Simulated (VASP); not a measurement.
Elastic constants (GPa) of a crystal from PBEsol GGA, VASP's PBE PAW potentials (set 64) run with VASP:

|  | xx | yy | zz | yz | xz | xy |
|---|---|---|---|---|---|---|
| xx | 152.6 | 42.5 | 24.4 | -13.1 | 0.0 | 0.0 |
| yy | 42.5 | 152.6 | 24.4 | 13.1 | 0.0 | 0.0 |
| zz | 24.4 | 24.4 | 71.3 | 0.0 | 0.0 | 0.0 |
| yz | -13.1 | 13.1 | 0.0 | 41.2 | 0.0 | 0.0 |
| xz | 0.0 | 0.0 | 0.0 | 0.0 | 41.2 | -13.1 |
| xy | 0.0 | 0.0 | 0.0 | 0.0 | -13.1 | 55.1 |

Task: Work out the Voigt, Reuss and Hill moduli, Young's modulus and Poisson's ratio.

Result: All eigenvalues are positive (smallest 33.3 GPa), so the crystal is stable. K_V = (C11+C22+C33+2(C12+C13+C23))/9 = (376.5 + 2×91.3)/9 = 62.1 GPa; G_V = (376.5 − 91.3 + 3×137.5)/15 = 46.5 GPa. From the compliances, K_R = 53.0 GPa and G_R = 41.3 GPa. Hill: K = 57.5 GPa, G = 43.9 GPa, E = 9KG/(3K+G) = 105.0 GPa, ν = (3K−2G)/(2(3K+G)) = 0.196. K/G = 1.31, below Pugh's 1.75; universal anisotropy A^U = 0.81.

Task: With a density of 4.53 g/cm³, what are the mean sound speeds?

Result: v_l = √((K+4G/3)/ρ) = 5.06 km/s and v_t = √(G/ρ) = 3.11 km/s. The crystal is CaGaGeH (space group P3m1), trigonal.

The structure comes from a computed database's CaGaGeH entry (P3m1); how it stands against other phases isn't given here. It was relaxed first, which changed the volume by -6 %.
